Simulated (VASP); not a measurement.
**SiS2 (space group Ibam): computed properties**

Calculation: LDA (Ceperley-Alder, Perdew-Zunger), VASP's LDA PAW potentials (set 64) (plane waves; VASP 6.6.1).

* **space group**: Ibam (72)
* **cell**: a = 5.5127 Å, b = 8.9610 Å, c = 5.4915 Å, α = 90.00°, β = 90.00°, γ = 90.00°
* **volume per atom**: 22.61 Å³/atom
* **band gap (over mesh and band path)**: 2.43 eV
* **smallest direct gap (over mesh and band path)**: 2.71 eV
* **density**: 2.26 g/cm³
* **optical Γ-point spectrum**: 77, 135, 166, 174, 179, 190, 334, 355, 420, 422, 434, 462, 562, 576, 613 cm⁻¹

```yaml
crystal:
  lattice:
    - [-2.75633, 4.48051, 2.74574]
    - [2.75633, -4.48051, 2.74574]
    - [2.75633, 4.48051, -2.74574]
  atoms:
    - { symbol: Si, position: [0.75000, 0.75000, 0.00000] }
    - { symbol: Si, position: [0.25000, 0.25000, 0.00000] }
    - { symbol: S, position: [0.87612, 0.78468, 0.66080] }
    - { symbol: S, position: [0.12388, 0.21532, 0.33920] }
    - { symbol: S, position: [0.62388, 0.28468, 0.90856] }
    - { symbol: S, position: [0.37612, 0.71532, 0.09144] }
```

The structure comes from a computed database's SiS2 entry (Ibam); how it stands against other phases isn't given here. It was relaxed first, which changed the volume by -13 %. Symmetry was kept, so distortions that lower it aren't found.
